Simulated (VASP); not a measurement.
## BaS in VASP 6.6.1, single-point calculation

INCAR

```
ENCUT = 520
NELM = 52
GGA = CA
EDIFF = 1E-7
NSW = 0
ISMEAR = 0
SIGMA = 0.01
LWAVE = .FALSE.
ISIF = 2
NBANDS = 15
LASPH = .TRUE.
PREC = Accurate
IBRION = -1
LCHARG = .FALSE.
LREAL = .FALSE.
```

KPOINTS

```
KPOINTS created by Atomic Simulation Environment
0
Gamma
6 6 6
0 0 0
```

POSCAR

```
Ba S
 1.0000000000000000
     0.0000000000000000    3.5194117709000001    3.5194117709000001
     3.5194117709000001    0.0000000000000000    3.5194117709000001
     3.5194117709000001    3.5194117709000001    0.0000000000000000
 Ba  S
   1   1
Cartesian
  0.0000000000000000  0.0000000000000000  0.0000000000000000
  0.4830392655560251 -0.5042965126522611 -0.0488494353800920
```

The recommended LDA PAW datasets give the neutral cell 16 valence electrons.

Command

```
mpirun -np 1 vasp_std
```

Question: How does this run end, and what does it give?

Answer: It converged. Results: gap between bands v and c on the k mesh -0.35 eV (bands overlap: a metal); least direct gap on the k mesh 0.02 eV; pressure 618.8 GPa; largest force 1455.08 eV/Å. Band v is the last that the valence electrons fill when counted band by band, and c is the next.

OSZICAR

```
N       E                     dE             d eps       ncg     rms          rms(c)
DAV:   1     0.578588789678E+03    0.57859E+03   -0.76360E+03  3448   0.896E+02
DAV:   2     0.446918243143E+03   -0.13167E+03   -0.11836E+03  4439   0.223E+02
DAV:   3     0.435147286010E+03   -0.11771E+02   -0.11382E+02  3549   0.658E+01
DAV:   4     0.434882387237E+03   -0.26490E+00   -0.26214E+00  4676   0.115E+01
DAV:   5     0.434876191997E+03   -0.61952E-02   -0.61938E-02  4158   0.160E+00    0.156E+03
DAV:   6     0.444369080397E+03    0.94929E+01   -0.23191E+01  3409   0.278E+01    0.678E+02
DAV:   7     0.445208824462E+03    0.83974E+00   -0.36928E+00  4298   0.110E+01    0.132E+02
DAV:   8     0.445319638707E+03    0.11081E+00   -0.46972E-01  4032   0.405E+00    0.230E+01
DAV:   9     0.445326115704E+03    0.64770E-02   -0.52162E-02  3878   0.157E+00    0.130E+01
DAV:  10     0.445328582357E+03    0.24667E-02   -0.52546E-03  4193   0.488E-01    0.620E+00
DAV:  11     0.445328361157E+03   -0.22120E-03   -0.15801E-03  4046   0.274E-01    0.137E+00
DAV:  12     0.445328418259E+03    0.57102E-04   -0.52597E-04  4644   0.137E-01    0.747E-01
DAV:  13     0.445328417003E+03   -0.12560E-05   -0.27640E-05  4298   0.362E-02    0.151E-01
DAV:  14     0.445328414318E+03   -0.26852E-05   -0.55276E-06  4476   0.144E-02    0.885E-02
DAV:  15     0.445328410542E+03   -0.37765E-05   -0.37792E-06  3929   0.111E-02    0.164E-02
DAV:  16     0.445328410321E+03   -0.22084E-06   -0.17207E-07  4339   0.282E-03    0.190E-02
DAV:  17     0.445328410112E+03   -0.20931E-06   -0.12133E-07  3320   0.189E-03    0.101E-02
DAV:  18     0.445328410113E+03    0.93132E-09   -0.72528E-09  2317   0.596E-04
   1 F= 0.44532841E+03 E0= 0.44532867E+03  d E =-.527572E-03
```

These settings aren't sound, so the numbers aren't properties of the crystal.

The fault: overlapping atoms.

On sound settings LDA gives a gap of 2.45 eV on its mesh and a pressure of -1.6 GPa for the intended cell.

The VASP run behind this (2 atoms in its input) took 70 s of wall time on one MPI rank of Intel Xeon 6975P-C. The host was shared with other jobs.
